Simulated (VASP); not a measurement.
# CdHSCl: constrained RPA: how the levels kept from screening move one pair's Coulomb integrals

CdHSCl, molecule in box, 4 atoms in the cell. PBE, constrained RPA for the effective Coulomb interaction; PAW potentials S_GW, Cd_GW, Cl_GW, H_GW (PBE set).

Room added around the molecule (Å): 8; Target states: HOMO and LUMO; Empty bands asked for: 387; Cutoff of the response function (eV): 80.

## Input

INCAR.step1:
```
SYSTEM = CdHSCl
ENCUT = 420 ; PREC = Accurate
ISMEAR = -1 ; SIGMA = 0.02
LASPH = .TRUE. ; EDIFF = 1E-7
GGA = PE ; ALGO = Normal
NELM = 150 ; LWAVE = .TRUE.
LCHARG = .FALSE.
```

INCAR.step2, as INCAR.step1 but for:
```
- NELM = 150
+ NELM = 40
+ NELMIN = 12
+ NBANDS = 400
+ LOPTICS = .TRUE.
```

INCAR.step3:
```
SYSTEM = CdHSCl
ENCUT = 420 ; PREC = Accurate
ISMEAR = -1 ; SIGMA = 0.02
LASPH = .TRUE. ; GGA = PE
ALGO = CRPA ; NBANDS = 400
ENCUTGW = 80 ; PRECFOCK = Fast
LOCALIZED_BASIS = BLOCH ; LWAVE = .FALSE.
LCHARG = .FALSE. ; NTARGET_STATES = 13 14
```

INCAR.step4, as INCAR.step3 but for:
```
+ NCRPA_BANDS = 13 14
```

INCAR.step5 to INCAR.step6 change the same tag again: NCRPA_BANDS = 12 13 14 15, 11 12 13 14 15 16.

KPOINTS:
```
k-points
0
Gamma
  1 1 1
```

POSCAR:
```
CdHSCl
1.0
   12.0800000000      0.0000000000      0.0000000000
    0.0000000000     10.4700000000      0.0000000000
    0.0000000000      0.0000000000     10.1900000000
S Cd Cl H
1 1 1 1
Direct
    0.3310140700      0.5114135600      0.4471933300
    0.5022971800      0.4472970400      0.5274582900
    0.6689859300      0.3818433600      0.6074092300
    0.3723137400      0.6181566400      0.3925907700
```

Commands (each step's output is kept before the next begins):
```
cat potpaw_PBE.64/S_GW/POTCAR potpaw_PBE.64/Cd_GW/POTCAR potpaw_PBE.64/Cl_GW/POTCAR potpaw_PBE.64/H_GW/POTCAR > POTCAR
cp INCAR.step1 INCAR
mpirun -np 4 vasp_std > vasp.out
cp INCAR.step2 INCAR
mpirun -np 4 vasp_std > vasp.out
cp INCAR.step3 INCAR
mpirun -np 4 vasp_std > vasp.out
rm WFULL*.tmp
cp INCAR.step4 INCAR
mpirun -np 4 vasp_std > vasp.out
rm WFULL*.tmp
cp INCAR.step5 INCAR
mpirun -np 4 vasp_std > vasp.out
rm WFULL*.tmp
cp INCAR.step6 INCAR
mpirun -np 4 vasp_std > vasp.out
```

## Result

- Smallest screened Coulomb mean in the table (eV): 6.02
- Largest (eV): 6.10

The same integrals with different levels kept from screening:

| Transitions left out of the screening | Number of target states | Screened Coulomb mean (eV) | Screened exchange between states (eV) | Bare exchange between states (eV) |
|---|---|---|---|---|
| nothing | 2 | 6.02 | 0.13 | 0.20 |
| HOMO and LUMO (bands 13 to 14) | 2 | 6.02 | 0.15 | 0.20 |
| HOMO-1 to LUMO+1 (bands 12 to 15) | 2 | 6.03 | 0.15 | 0.20 |
| HOMO-2 to LUMO+2 (bands 11 to 16) | 2 | 6.10 | 0.15 | 0.20 |

Target levels:

| Band | Energy (eV) | Occupation |
|---|---|---|
| 13 | -5.95 | 1.00 |
| 14 | -2.19 | 0.00 |

VASP 6.6.1 took 236 s on 4 cores (AMD EPYC 7R13 (Zen 3)), a shared host.
